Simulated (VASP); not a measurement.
Method: revPBE GGA, VASP's PBE PAW potentials (set 64) (plane waves; VASP). For the first row: Run with 520 eV cut-off, 12×12×12 Γ-centred mesh, first-order Methfessel-Paxton smearing of 0.10 eV, potentials Zn Cu.

```csv
system,energy (eV/atom)
CuZn (CsCl type),-2.1643
Zn atom,-0.0209
Cu atom,-0.2702
```

Atoms are spin-polarised in a large box without symmetry, with the spin fixed by Hund's rule, and may not be in the lowest state of each functional; no zero-point energy is added.

Q: What is the cohesive energy per atom of CuZn?

A: The references average (1×(-0.0209) + 1×(-0.2702))/2 = -0.1455 eV, so the cohesive energy is -0.1455 − (-2.1643) = 2.019 eV/atom.
